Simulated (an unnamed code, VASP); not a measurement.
# Cross-check of AgOs (Ag-Os-Os-Ag stack, (111) layers) between VASP and the unnamed code, part 2 of 2

One calculation is typed for both programs; each brings its own data sets. How far apart do they land? The cell is taken from a series of runs on this material, whose earlier steps may have relaxed, scaled, displaced or heated it; both programs get it as it stands.

VASP 6.6.1 and the unnamed code.

So far: Set-up; the unnamed code: zone-centre phonons, PBE.

### 3. VASP: zone-centre phonons, PBE

Level of this step: PBE; plane waves and PAW (Ag, Os) (VASP).

The same cell, functional, mesh and smearing now go to VASP, with its own data sets.

Lines of VASP's logs that name or quote its potential files are left out.

File INCAR:

```
SYSTEM = AgOs
PREC = Accurate
ENCUT = 600
EDIFF = 1E-08
NELM = 120
ISMEAR = 1
SIGMA = 0.2
LREAL = .FALSE.
ALGO = Normal
GGA = PE
NBANDS = 25
LASPH = .TRUE.
LORBIT = 11
LWAVE = .FALSE.
LCHARG = .FALSE.
ISIF = 2
IBRION = 8
GGA_COMPAT = .FALSE.
NELMDL = -8
KPAR = 2
```

File POSCAR:

```
AgOs
1.0
    2.7716215145      0.0000000000      0.0000000000
   -1.3858107572      2.4002946412      0.0000000000
    0.0000000000      0.0000000000     37.0736010072
Ag Os
2 2
Direct
    0.0000000000      0.0000000000      0.1433783568
    0.0000000000      0.0000000000      0.3323455956
    0.3333333333      0.6666666667      0.2106618136
    0.6666666667      0.3333333333      0.2650621388
```

File KPOINTS:

```
Automatic mesh
0
Gamma
6 6 1
0 0 0
```

PAW data sets: Ag and Os (PBE family, release 64).

Launch:

```console
> mpirun -np 2 vasp_std
```

Numbers of over 12 decimals in the logs are rounded to 6 here.

What it wrote:

```text
[banner, memory and clock lines left out]
running    2 mpi-ranks, on    1 nodes
 distrk:  each k-point on    1 cores,    2 groups
 distr:  one band on    1 cores,    1 groups

 POSCAR found type information on POSCAR AgOs
 POSCAR found :  2 types and       4 ions
 LDA part: xc-table for (Slater+PW92), standard interpolation
 POSCAR, INCAR and KPOINTS ok, starting setup
 FFT: planning ... GRIDC
 FFT: planning ... GRID_SOFT
 FFT: planning ... GRID
 WAVECAR not read
 entering main loop
       N       E                     dE             d eps       ncg     rms          rms(c)
DAV:   1     0.276773836606E+03    0.27677E+03   -0.16441E+04   358   0.136E+03
DAV:   2    -0.403338256707E+01   -0.28081E+03   -0.26655E+03   428   0.321E+02
DAV:   3    -0.269378167297E+02   -0.22904E+02   -0.20328E+02   456   0.810E+01
DAV:   4    -0.278367598248E+02   -0.89894E+00   -0.87580E+00   395   0.171E+01
DAV:   5    -0.278601890541E+02   -0.23429E-01   -0.23329E-01   474   0.224E+00
DAV:   6    -0.278605885205E+02   -0.39947E-03   -0.39707E-03   451   0.286E-01
DAV:   7    -0.278605991814E+02   -0.10661E-04   -0.10643E-04   484   0.431E-02
DAV:   8    -0.278605995964E+02   -0.41498E-06   -0.41481E-06   442   0.832E-03    0.216E+01
DAV:   9    -0.263990250237E+02    0.14616E+01   -0.57982E+00   406   0.243E+01    0.122E+01
DAV:  10    -0.276597728022E+02   -0.12607E+01   -0.18741E+01   526   0.344E+01    0.532E+00
DAV:  11    -0.259090750773E+02    0.17507E+01   -0.89832E+00   510   0.307E+01    0.189E+00
DAV:  12    -0.259370040812E+02   -0.27929E-01   -0.74747E-01   383   0.530E+00    0.123E+00
DAV:  13    -0.259111705027E+02    0.25834E-01   -0.96232E-02   440   0.254E+00    0.308E-01
DAV:  14    -0.259115632091E+02   -0.39271E-03   -0.13814E-02   388   0.823E-01    0.178E-01
[...]
DAV:  24    -0.259114238006E+02   -0.28642E-05   -0.14743E-07   327   0.181E-03    0.242E-04
DAV:  25    -0.259114250114E+02   -0.12108E-05   -0.42833E-08   269   0.713E-04    0.573E-04
DAV:  26    -0.259114254151E+02   -0.40367E-06   -0.73493E-09   237   0.284E-04    0.116E-04
DAV:  27    -0.259114257526E+02   -0.33753E-06   -0.54945E-09   235   0.349E-04    0.133E-04
DAV:  28    -0.259114259657E+02   -0.21313E-06   -0.47041E-09   227   0.157E-04    0.551E-05
DAV:  29    -0.259114259998E+02   -0.34047E-07   -0.13041E-10   222   0.965E-05    0.239E-05
DAV:  30    -0.259114260358E+02   -0.36059E-07   -0.50788E-10   226   0.681E-05    0.268E-05
DAV:  31    -0.259114260415E+02   -0.56821E-08    0.11859E-10   188   0.461E-05
   1 F= -.25911426E+02 E0= -.25907173E+02  d E =-.127589E-01
 Linear response reoptimize wavefunctions to high precision
DAV:   1    -0.259114260479E+02   -0.63651E-08    0.64165E-11   227   0.245E-05
DAV:   2    -0.259114260479E+02    0.14552E-10    0.14355E-10   188   0.893E-06
 Linear response DOF=           4
 Linear response progress:
  Degree of freedom:   1/  4
       N       E                     dE             d eps       ncg     rms          rms(c)
RMM:   1    -0.283581756026E+00   -0.28358E+00   -0.19477E-01  1642   0.313E+00
RMM:   2    -0.283209257110E+00    0.37250E-03   -0.14966E-03  1504   0.305E-01    0.675E-02
RMM:   3    -0.282672798312E+00    0.53646E-03   -0.13016E-04  1526   0.671E-02    0.362E-02
RMM:   4    -0.282169468972E+00    0.50333E-03   -0.21941E-04  1541   0.778E-02    0.711E-03
RMM:   5    -0.282113941086E+00    0.55528E-04   -0.44195E-06  1596   0.137E-02    0.410E-03
RMM:   6    -0.282074258348E+00    0.39683E-04   -0.11756E-06  1604   0.507E-03    0.901E-03
RMM:   7    -0.282032079344E+00    0.42179E-04   -0.96834E-07  1599   0.507E-03    0.397E-04
RMM:   8    -0.282030158759E+00    0.19206E-05   -0.15837E-08  1627   0.861E-04    0.241E-04
RMM:   9    -0.282028641158E+00    0.15176E-05    0.67714E-09  1669   0.251E-04    0.978E-05
RMM:  10    -0.282027574435E+00    0.10667E-05    0.22535E-08  1666   0.948E-05    0.506E-05
RMM:  11    -0.282026844266E+00    0.73017E-06    0.24855E-08  1667   0.572E-05    0.132E-05
RMM:  12    -0.282026827846E+00    0.16420E-07    0.25864E-08  1718   0.181E-05    0.931E-06
RMM:  13    -0.282026826819E+00    0.10266E-08    0.76015E-09  1633   0.113E-05    0.287E-06
 first order change of Fermi-energy   0.62640E-04
 force on displaced ion       1 direction 1 :  -0.500  -0.000   0.000
 Linear response progress:
  Degree of freedom:   2/  4
       N       E                     dE             d eps       ncg     rms          rms(c)
RMM:   1    -0.350783454753E+00   -0.35078E+00   -0.21518E-01   595   0.328E+00
RMM:   2    -0.349128267593E+00    0.16552E-02   -0.24352E-03   526   0.375E-01    0.136E-01
RMM:   3    -0.349191090092E+00   -0.62822E-04   -0.33585E-04   535   0.108E-01    0.110E-01
RMM:   4    -0.349555277580E+00   -0.36419E-03   -0.37754E-04   567   0.940E-02    0.148E-01
RMM:   5    -0.349341091540E+00    0.21419E-03   -0.33022E-04   587   0.824E-02    0.777E-02
RMM:   6    -0.349251570158E+00    0.89521E-04   -0.14350E-04   574   0.579E-02    0.189E-02
RMM:   7    -0.349182256165E+00    0.69314E-04   -0.60830E-06   514   0.140E-02    0.386E-03
RMM:   8    -0.349143739211E+00    0.38517E-04   -0.10053E-06   554   0.558E-03    0.315E-03
RMM:   9    -0.349133489229E+00    0.10250E-04   -0.29196E-07   553   0.266E-03    0.725E-04
RMM:  10    -0.349124318554E+00    0.91707E-05   -0.32018E-08   565   0.799E-04    0.636E-04
RMM:  11    -0.349117676926E+00    0.66416E-05   -0.11218E-08   556   0.385E-04    0.101E-04
RMM:  12    -0.349116531127E+00    0.11458E-05   -0.19313E-09   557   0.115E-04    0.874E-05
RMM:  13    -0.349115222667E+00    0.13085E-05   -0.16300E-09   578   0.116E-04    0.347E-05
RMM:  14    -0.349114976861E+00    0.24581E-06    0.50233E-09   570   0.707E-05    0.232E-05
RMM:  15    -0.349114760845E+00    0.21602E-06    0.22275E-08   598   0.636E-05    0.123E-05
RMM:  16    -0.349114838352E+00   -0.77507E-07    0.13266E-08   572   0.299E-05    0.614E-06
RMM:  17    -0.349114808643E+00    0.29709E-07    0.81611E-09   563   0.245E-05    0.301E-06
RMM:  18    -0.349114788180E+00    0.20463E-07    0.26110E-09   525   0.162E-05    0.171E-06
RMM:  19    -0.349114789376E+00   -0.11960E-08    0.21811E-09   506   0.120E-05    0.893E-07
 first order change of Fermi-energy   0.28452E+00
 force on displaced ion       1 direction 3 :   0.000   0.000  -3.303
 Linear response progress:
  Degree of freedom:   3/  4
       N       E                     dE             d eps       ncg     rms          rms(c)
RMM:   1    -0.195312493756E+00   -0.19531E+00   -0.11782E-01  1625   0.197E+00
RMM:   2    -0.192159719229E+00    0.31528E-02   -0.22997E-03  1457   0.391E-01    0.137E-01
RMM:   3    -0.190993243838E+00    0.11665E-02   -0.53047E-04  1515   0.110E-01    0.763E-02
RMM:   4    -0.190213299146E+00    0.77994E-03   -0.66710E-04  1537   0.130E-01    0.124E-02
RMM:   5    -0.190237911098E+00   -0.24612E-04   -0.14938E-05  1625   0.195E-02    0.237E-02
RMM:   6    -0.190232449692E+00    0.54614E-05   -0.60890E-06  1595   0.116E-02    0.281E-03
RMM:   7    -0.190217480454E+00    0.14969E-04   -0.59082E-07  1614   0.405E-03    0.219E-03
RMM:   8    -0.190212419179E+00    0.50613E-05   -0.15477E-07  1653   0.190E-03    0.593E-04
RMM:   9    -0.190208519040E+00    0.39001E-05   -0.85964E-08  1618   0.665E-04    0.128E-04
RMM:  10    -0.190207344094E+00    0.11749E-05   -0.64195E-08  1715   0.118E-04    0.594E-05
RMM:  11    -0.190207070901E+00    0.27319E-06    0.62724E-08  1667   0.523E-05    0.240E-05
RMM:  12    -0.190207038537E+00    0.32363E-07    0.89472E-09  1697   0.266E-05    0.686E-06
RMM:  13    -0.190207027330E+00    0.11207E-07    0.22755E-08  1713   0.131E-05    0.582E-06
RMM:  14    -0.190207043520E+00   -0.16190E-07    0.39990E-09  1609   0.104E-05    0.539E-07
RMM:  15    -0.190207044028E+00   -0.50793E-09    0.13933E-08  1251   0.843E-06    0.257E-07
 first order change of Fermi-energy   0.54306E-04
 force on displaced ion       3 direction 1 :  -4.794   0.000  -0.001
 Linear response progress:
  Degree of freedom:   4/  4
       N       E                     dE             d eps       ncg     rms          rms(c)
RMM:   1    -0.296873240428E+00   -0.29687E+00   -0.15498E-01   593   0.212E+00
RMM:   2    -0.286298642416E+00    0.10575E-01   -0.37004E-03   505   0.528E-01    0.389E-01
RMM:   3    -0.288630280477E+00   -0.23316E-02   -0.27529E-03   546   0.256E-01    0.305E-01
RMM:   4    -0.292319266874E+00   -0.36890E-02   -0.64918E-03   592   0.314E-01    0.492E-01
RMM:   5    -0.286617031558E+00    0.57022E-02   -0.22299E-03   584   0.202E-01    0.226E-01
RMM:   6    -0.286633563816E+00   -0.16532E-04   -0.83144E-04   562   0.151E-01    0.262E-02
RMM:   7    -0.286550337022E+00    0.83227E-04   -0.24756E-05   533   0.277E-02    0.912E-03
RMM:   8    -0.286562127412E+00   -0.11790E-04   -0.48044E-06   559   0.117E-02    0.764E-03
RMM:   9    -0.286534074719E+00    0.28053E-04   -0.10733E-06   546   0.551E-03    0.253E-03
RMM:  10    -0.286528724266E+00    0.53505E-05   -0.24186E-07   562   0.139E-03    0.110E-03
RMM:  11    -0.286527639297E+00    0.10850E-05   -0.14351E-08   563   0.547E-04    0.229E-04
RMM:  12    -0.286527742001E+00   -0.10270E-06   -0.15288E-08   565   0.231E-04    0.109E-04
RMM:  13    -0.286528010869E+00   -0.26887E-06   -0.13905E-08   589   0.172E-04    0.645E-05
RMM:  14    -0.286528239335E+00   -0.22847E-06   -0.18530E-08   608   0.195E-04    0.390E-05
RMM:  15    -0.286528507576E+00   -0.26824E-06   -0.35484E-09   600   0.827E-05    0.198E-05
RMM:  16    -0.286528489309E+00    0.18267E-07    0.64886E-09   592   0.488E-05    0.962E-06
RMM:  17    -0.286528541469E+00   -0.52160E-07   -0.17897E-08   608   0.399E-05    0.759E-06
RMM:  18    -0.286528522639E+00    0.18830E-07   -0.42167E-08   575   0.267E-05    0.281E-06
RMM:  19    -0.286528527726E+00   -0.50875E-08   -0.47654E-09   521   0.171E-05    0.161E-06
 first order change of Fermi-energy   0.52643E+00
 force on displaced ion       3 direction 3 :  -0.000  -0.000 -16.196
 Linear response finished
```

OUTCAR, selected parts (step 3):

```text
ion  position               nearest neighbor table
   1  0.000  0.000  0.143-   3 2.96   3 2.96   3 2.96
   2  0.000  0.000  0.332-   4 2.96   4 2.96   4 2.96
   3  0.333  0.667  0.211-   4 2.57   4 2.57   4 2.57   1 2.96   1 2.96   1 2.96
   4  0.667  0.333  0.265-   3 2.57   3 2.57   3 2.57   2 2.96   2 2.96   2 2.96

  LATTYP: Found a hexagonal cell.
 ALAT       =     2.7716215145
 C/A-ratio  =    13.3761412997

 Subroutine GETGRP returns: Found 12 space group operations
 (whereof  6 operations were pure point group operations)

The static configuration has the point symmetry C_3v.
 The point group associated with its full space group is D_3d.

 Found      7 irreducible k-points:

   k-points           NKPTS =      7   k-points in BZ     NKDIM =      7   number of bands    NBANDS=     25

   dimension x,y,z NGX =    24 NGY =   24 NGZ =  300
   dimension x,y,z NGXF=    48 NGYF=   48 NGZF=  600

   ENCUT  =  600.0 eV  44.10 Ry    6.64 a.u.   5.54  5.54 74.05*2*pi/ulx,y,z

   NELECT =      38.0000    total number of electrons

 k-points in reciprocal lattice and weights: Automatic mesh
   0.00000000  0.00000000  0.00000000       0.028
   0.16666667  0.00000000  0.00000000       0.167
   0.33333333  0.00000000  0.00000000       0.167
   0.50000000  0.00000000  0.00000000       0.083
   0.16666667  0.16666667  0.00000000       0.167
   0.33333333  0.16666667  0.00000000       0.333
   0.33333333  0.33333333  0.00000000       0.056

 average (electrostatic) potential at core
       1 -80.5353       2 -80.5353       3 -53.8633       4 -53.8633

  Total       -0.2414657     -0.2414657      0.9850497     -0.0000000      0.0000000     -0.0000000
  in kB       -1.5685662     -1.5685662      6.3989024     -0.0000000      0.0000000     -0.0000000
  external PRESSURE =       1.0872567 kB  Pullay stress =       0.0000000 kB

  energy-cutoff  :      600.00
  volume of cell :      246.64
      direct lattice vectors                 reciprocal lattice vectors
     2.771621515  0.000000000  0.000000000     0.360799624  0.208307760  0.000000000
    -1.385810757  2.400294641  0.000000000     0.000000000  0.416615520  0.000000000
     0.000000000  0.000000000 37.073601007     0.000000000  0.000000000  0.026973371

 POSITION                                       TOTAL-FORCE (eV/Angst)
 -----------------------------------------------------------------------------------
      0.00000      0.00000      5.31555        -0.000000      0.000000     -0.087228
      0.00000      0.00000     12.32125         0.000000      0.000000      0.087228
     -0.00000      1.60020      7.80999        -0.000000      0.000000     -0.199482
      1.38581      0.80010      9.82681         0.000000     -0.000000      0.199482
 -----------------------------------------------------------------------------------
    total drift:                                0.000000      0.000000     -0.000050

 Eigenvectors and eigenvalues of the dynamical matrix
 ----------------------------------------------------

   1 f  =    6.137529 THz    38.563229 2PiTHz  204.725917 cm-1    25.382767 meV
             X         Y         Z           dx          dy          dz
      0.000000  0.000000  5.315552     0.000000   -0.000000    0.057929
      0.000000  0.000000 12.321248     0.000000   -0.000000   -0.057929
     -0.000000  1.600196  7.809992     0.000000   -0.000000   -0.704730
      1.385811  0.800098  9.826808    -0.000000    0.000000    0.704730

   2 f  =    3.416410 THz    21.465938 2PiTHz  113.959178 cm-1    14.129131 meV
             X         Y         Z           dx          dy          dz
      0.000000  0.000000  5.315552     0.023904    0.012973   -0.000000
      0.000000  0.000000 12.321248    -0.023904   -0.012973   -0.000000
     -0.000000  1.600196  7.809992    -0.621028   -0.337022    0.000000
      1.385811  0.800098  9.826808     0.621028    0.337022    0.000000

   3 f  =    3.416410 THz    21.465938 2PiTHz  113.959178 cm-1    14.129131 meV
             X         Y         Z           dx          dy          dz
      0.000000  0.000000  5.315552     0.012973   -0.023904   -0.000000
      0.000000  0.000000 12.321248    -0.012973    0.023904   -0.000000
     -0.000000  1.600196  7.809992    -0.337022    0.621028    0.000000
      1.385811  0.800098  9.826808     0.337022   -0.621028    0.000000

   4 f  =    3.389515 THz    21.296951 2PiTHz  113.062052 cm-1    14.017902 meV
             X         Y         Z           dx          dy          dz
      0.000000  0.000000  5.315552     0.000000   -0.000000    0.564861
      0.000000  0.000000 12.321248    -0.000000    0.000000    0.564861
     -0.000000  1.600196  7.809992    -0.000000    0.000000   -0.425361
      1.385811  0.800098  9.826808     0.000000   -0.000000   -0.425361

   5 f  =    2.726194 THz    17.129182 2PiTHz   90.936042 cm-1    11.274627 meV
             X         Y         Z           dx          dy          dz
      0.000000  0.000000  5.315552    -0.000000    0.000000   -0.704730
      0.000000  0.000000 12.321248    -0.000000    0.000000    0.704730
     -0.000000  1.600196  7.809992     0.000000   -0.000000   -0.057929
      1.385811  0.800098  9.826808     0.000000    0.000000    0.057929

   6 f  =    1.352592 THz     8.498589 2PiTHz   45.117628 cm-1     5.593870 meV
             X         Y         Z           dx          dy          dz
      0.000000  0.000000  5.315552    -0.496073   -0.269201   -0.000000
      0.000000  0.000000 12.321248    -0.496073   -0.269201   -0.000000
     -0.000000  1.600196  7.809992     0.374387    0.203167   -0.000000
      1.385811  0.800098  9.826808     0.374387    0.203167   -0.000000

   7 f  =    1.352592 THz     8.498589 2PiTHz   45.117628 cm-1     5.593870 meV
             X         Y         Z           dx          dy          dz
      0.000000  0.000000  5.315552     0.269201   -0.496073   -0.000000
      0.000000  0.000000 12.321248     0.269201   -0.496073   -0.000000
     -0.000000  1.600196  7.809992    -0.203167    0.374387   -0.000000
      1.385811  0.800098  9.826808    -0.203167    0.374387   -0.000000

   8 f  =    1.042296 THz     6.548938 2PiTHz   34.767246 cm-1     4.310587 meV
             X         Y         Z           dx          dy          dz
      0.000000  0.000000  5.315552    -0.621032   -0.337016   -0.000000
      0.000000  0.000000 12.321248     0.621032    0.337016    0.000000
     -0.000000  1.600196  7.809992    -0.023905   -0.012972    0.000000
      1.385811  0.800098  9.826808     0.023905    0.012972    0.000000

   9 f  =    1.042296 THz     6.548938 2PiTHz   34.767246 cm-1     4.310587 meV
             X         Y         Z           dx          dy          dz
      0.000000  0.000000  5.315552    -0.337016    0.621032    0.000000
      0.000000  0.000000 12.321248     0.337016   -0.621032    0.000000
     -0.000000  1.600196  7.809992    -0.012972    0.023905   -0.000000
      1.385811  0.800098  9.826808     0.012972   -0.023905   -0.000000

  10 f/i=    0.000092 THz     0.000579 2PiTHz    0.003072 cm-1     0.000381 meV
             X         Y         Z           dx          dy          dz
      0.000000  0.000000  5.315552     0.000000    0.000000   -0.425361
      0.000000  0.000000 12.321248     0.000000    0.000000   -0.425361
     -0.000000  1.600196  7.809992     0.000000    0.000000   -0.564861
      1.385811  0.800098  9.826808     0.000000    0.000000   -0.564861

  11 f/i=    0.001399 THz     0.008789 2PiTHz    0.046659 cm-1     0.005785 meV
             X         Y         Z           dx          dy          dz
      0.000000  0.000000  5.315552     0.265681   -0.332951   -0.000000
      0.000000  0.000000 12.321248     0.265681   -0.332951   -0.000000
     -0.000000  1.600196  7.809992     0.352034   -0.441169   -0.000000
      1.385811  0.800098  9.826808     0.352034   -0.441169   -0.000000

  12 f/i=    0.001399 THz     0.008789 2PiTHz    0.046659 cm-1     0.005785 meV
             X         Y         Z           dx          dy          dz
      0.000000  0.000000  5.315552     0.332951    0.265681    0.000000
      0.000000  0.000000 12.321248     0.332951    0.265681    0.000000
     -0.000000  1.600196  7.809992     0.441169    0.352034    0.000000
      1.385811  0.800098  9.826808     0.441169    0.352034    0.000000

 ELASTIC MODULI CONTR FROM IONIC RELAXATION (kBar)
 Direction    XX          YY          ZZ          XY          YZ          ZX
 --------------------------------------------------------------------------------
 XX        -192.4550   -104.5756   -338.1445     -0.0000     61.5852      0.0000
 YY        -104.5756   -192.4550   -338.1445     -0.0000    -61.5852     -0.0000
 ZZ        -338.1445   -338.1445   -775.3125     -0.0000      0.0000     -0.0000
 XY          -0.0000     -0.0000     -0.0000    -43.9397     -0.0000     86.3098
 YZ          61.5852    -61.5852      0.0000     -0.0000    -87.5792     -0.0000
 ZX           0.0000     -0.0000     -0.0000     86.3098     -0.0000   -172.3159
 --------------------------------------------------------------------------------
```

### 4. Differences

Known differences besides the potentials themselves: the unnamed code cuts the interaction across the vacuum, VASP repeats the sheet without a dipole correction; VASP's run holds the zone centre alone; the data sets hold 70 valence electrons in the unnamed code (on its PAW soft_1 files) and 38 in VASP; the cutoff is 420 eV in the unnamed code and 600 eV in VASP. Total energies have different zeros and are not compared.

Compared:

| quantity | unnamed code | VASP | difference |
| --- | --- | --- | --- |
| optical mode 1 to 2 (cm⁻¹) | 35.5 | 34.8 | +0.8 |
| optical mode 3 to 4 (cm⁻¹) | 45.6 | 45.1 | +0.5 |
| optical mode 5 (cm⁻¹) | 90.9 | 90.9 | +0.00 % |
| optical mode 6 (cm⁻¹) | 113.2 | 113.1 | +0.16 % |
| optical mode 7 to 8 (cm⁻¹) | 113.5 | 114.0 | -0.39 % |
| optical mode 9 (cm⁻¹) | 204.0 | 204.7 | -0.37 % |

Modes are paired by rising frequency, not by their patterns, so a pair may set unlike modes beside each other; they are those without the splitting of longitudinal modes. Where the cell holds vacuum, a pressure given here is an average over it and none of the material.

### 5. Summary of results

```
r.m.s. difference of the optical zone-centre modes, each program's sorted by frequency (zone-centre phonons, PBE) : 0.55 cm⁻¹
```

In words: The r.m.s. difference of the optical zone-centre modes, each program's sorted by frequency is 0.55 cm⁻¹ (zone-centre phonons, PBE). The data sets hold unlike numbers of valence electrons (70 in the unnamed code and 38 in VASP), so part of the differences may come from the potentials. How closely two codes agree says nothing of how well the functional describes the real material.

[Lines on the potential files, build, host, timing and source positions are cut from VASP's logs without a mark.]

[Logs are printed without paths, hosts, clocks, repeated set-up lines and the standing remarks that a program may print on its own settings, such as how far it seeks lower states.]

[Hosts, paths, dates, database ids (printed as entryN), source tags and the programs' standing remarks are cut or masked in the printed files.]

[VASP runs that did not converge can be left out without a line of their own.]
